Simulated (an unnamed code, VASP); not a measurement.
**CaCdGa in VASP and in the unnamed code**

```
Ga Cd Ca
1.0
     4.00408    0.00000    0.00000
     0.00000    4.00408    0.00000
     0.00000    0.00000    7.15683
Ga Cd Ca
2 2 2
Cartesian
  1.0010 1.0010 5.4003
  3.0031 3.0031 1.7565
  3.0031 1.0010 3.5784
  1.0010 3.0031 3.5784
  1.0010 1.0010 1.1018
  3.0031 3.0031 6.0550
```

Alike in both runs: functional PBE; k mesh 8 × 8 × 5; no spin polarisation.

The unnamed code relaxed the structure, and its values are those at the end. VASP's run is a single point on that final structure, the one shown.

|  | VASP | unnamed code |
| --- | --- | --- |
| version | VASP 6.6.1 | unnamed code |
| potentials or method | VASP PAW PBE potentials, release 64 (Ga_d, Cd, Ca_sv) | PAW plane waves |
| plane-wave cutoff (eV) | 520 | 420 |
| occupations | fermi-dirac, width 0.1 eV | fermi-dirac |
| valence electrons in the cell | 70 | 86 |

```tsv
	VASP	unnamed code	unnamed code less VASP
pressure (GPa)	20.5	20.0	-0.49
rms of the force components (eV/Å)	0.012	0.002	-0.0099
```

The two sets of potentials don't hold the same shells in valence.

Caveats: so large a pressure means that the cell lies far from this level's equilibrium, or that cutoff or potentials fall short (VASP).
